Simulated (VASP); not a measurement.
Consider the following.

```
Fe3Ga
1.0
    3.63577     0.00000     0.00000
    0.00000     3.63577     0.00000
    0.00000     0.00000     3.63577
Ga Fe
1 3
Direct
  0.00000   0.00000   0.00000
  0.00000   0.50000   0.50000
  0.50000   0.00000   0.50000
  0.50000   0.50000   0.00000
```

Calculation: r2SCAN meta-GGA, VASP's PBE PAW potentials (set 64) (plane waves; VASP 6.6.1). Run with 480 eV cut-off, 8×8×8 Γ-centred mesh, first-order Methfessel-Paxton smearing of 0.10 eV, potentials Ga_d Fe.

The run has a spin-polarised start.

Stress in GPa, positive for a compressed cell; the cube axes lie along x, y and z, and the ions stay on their sites.

| strain | σxx | σyy | σzz |
|---|---|---|---|
| none | 0.65 | 0.65 | 0.65 |
| εxx = +1.5 % | -2.32 | -1.59 | -1.59 |
| εyy = -1.5 %, εzz = -1.5 % | 5.91 | 6.75 | 6.75 |
| εxx = +1.0 % | -1.31 | -0.91 | -0.91 |

Problem. Fit C11 and C12 to these rows, and predict the stress for εxx = +4.0 %, εyy = +4.0 %, εzz = +4.0 %.

Solution. Least squares on Δσ_i = −C11 ε_i − C12 (ε_j + ε_k) over all components shown gives C11 = 220 GPa and C12 = 170 GPa, and so σxx, σyy, σzz = -21.76, -21.76, -21.76 GPa. The run gave -14.17, -14.17, -14.17 GPa; the difference holds the non-linear terms and numerical noise.

Left out are shears, moved atoms, failed runs and, from the fit, strains over 2.5 %.

The structure comes from a computed database's GaFe3 entry (Pm-3m); how it stands against other phases isn't given here. The spin order is the one that the start imposed; others were not tried in this run.
